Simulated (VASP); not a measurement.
```xyz
6
Lattice="2.7724 0.0000 0.0000 -1.3862 2.4010 0.0000 0.0000 0.0000 28.5448" Properties=species:S:1:pos:R:3 pbc="T T T"
Re     1.3862     0.8003    10.9080
Re     0.0000     1.6006     8.6650
Re     1.3862     0.8003    15.3939
Re     0.0000     1.6006    13.1510
Re     1.3862     0.8003    19.8798
Re     0.0000     1.6006    17.6369
```

The numbers are results of PBE GGA, VASP's PBE PAW potentials (set 64) (plane waves; VASP), not measurements. Settings: PREC = Normal, EDIFF = 1E-5, 400 eV cut-off, 11×11×1 Γ-centred mesh, first-order Methfessel-Paxton smearing of 0.10 eV, potentials Re.

Task: The ions are relaxed. Predict the relaxed structure.

Result: 
```xyz
6
Lattice="2.7724 0.0000 0.0000 -1.3862 2.4010 0.0000 0.0000 0.0000 28.5448" Properties=species:S:1:pos:R:3 pbc="T T T"
Re     1.3862     0.8003    10.8516
Re     0.0000     1.6006     8.7538
Re     1.3862     0.8003    15.3507
Re     0.0000     1.6006    13.1941
Re     1.3862     0.8003    19.7911
Re     0.0000     1.6006    17.6932
```

Task: How much energy does the relaxation gain?

Result: The energy (σ→0) changes by -40.7 meV/atom, in 12 ionic steps.

The cell is a thin slab with vacuum, built from Re (hcp): (001) face. VASP warned that the highest band is occupied, so more bands are needed.
